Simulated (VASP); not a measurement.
# From VASP inputs to the unnamed code: BP (distorted zincblende)

INCAR

```
PREC = Accurate
NSW = 0
SIGMA = 0.02
ENCUT = 520
LWAVE = .FALSE.
GGA = PS
LCHARG = .FALSE.
ISIF = 2
LREAL = .FALSE.
NELM = 120
LASPH = .TRUE.
EDIFF = 1E-7
NBANDS = 11
IBRION = -1
ISMEAR = -1
```

KPOINTS

```
KPOINTS created by Atomic Simulation Environment
0
Gamma
8 8 8
0 0 0
```

POSCAR

```
B  P
 1.0000000000000000
    -0.0402000000000000    2.2743000000000002    2.1953999999999998
     2.3178999999999998   -0.0706000000000000    2.2258000000000000
     2.3069999999999999    2.2936999999999999   -0.0596000000000000
 B   P
   1   1
Cartesian
  2.2663113199999998  4.4065634300000003  2.0603429800000002
  1.1311156099999999  1.2257771600000000  0.9429594400000000
```

VASP ran with the recommended PBE PAW datasets (8 valence electrons in the cell).

**Question.** Translate these files to an unnamed-code input.

**Answer.** 

```yaml
crystal:
  lattice:
    - [-0.0402, 2.2743, 2.1954]
    - [2.3179, -0.0706, 2.2258]
    - [2.307, 2.2937, -0.0596]
  atoms:
    - { symbol: B, position: [0.9479, 0.017, 0.9818] }
    - { symbol: P, position: [0.2419, 0.1931, 0.3005] }
kpoints:
  mp_grid: { grid: [8, 8, 8] }
hamiltonian:
  xc: pbesol
scf:
  occupations: { method: fermi_dirac, width: 0.02 }
  n_extra_bands: 4
output:
  forces: true
  stress: true
  eigenvalues: true
```

Other inputs would serve too.

```json
{"": "gap between bands v and c on the k mesh", "VASP": "-1.10 eV (bands overlap: a metal)", "unnamed code": "-1.10 eV (bands overlap: a metal)"}
{"": "least direct gap on the k mesh", "VASP": "0.37 eV", "unnamed code": "0.37 eV"}
{"": "pressure", "VASP": "-2.1 GPa", "unnamed code": "-2.2 GPa"}
{"": "largest force", "VASP": "3.98 eV/Å", "unnamed code": "3.99 eV/Å"}
```

Datasets and cutoffs are each program's own. VASP's cell holds 8 valence electrons and the unnamed code's 8. The unnamed code's stress includes a Pulay correction; VASP's doesn't.
